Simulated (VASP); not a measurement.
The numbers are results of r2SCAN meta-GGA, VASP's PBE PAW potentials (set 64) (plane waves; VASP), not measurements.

Gaps are without spin-orbit coupling.

Q: Order these relaxed crystals by band gap, smallest first: BeTe, P6_3mc (186); HgTe, P3_221 (154); MgBr2, P-3m1 (164); GeTe2Pb, P4/mmm (123).

A: GeTe2Pb, P4/mmm (123) (0.21 eV), HgTe, P3_221 (154) (1.01 eV), BeTe, P6_3mc (186) (2.57 eV), MgBr2, P-3m1 (164) (5.22 eV)
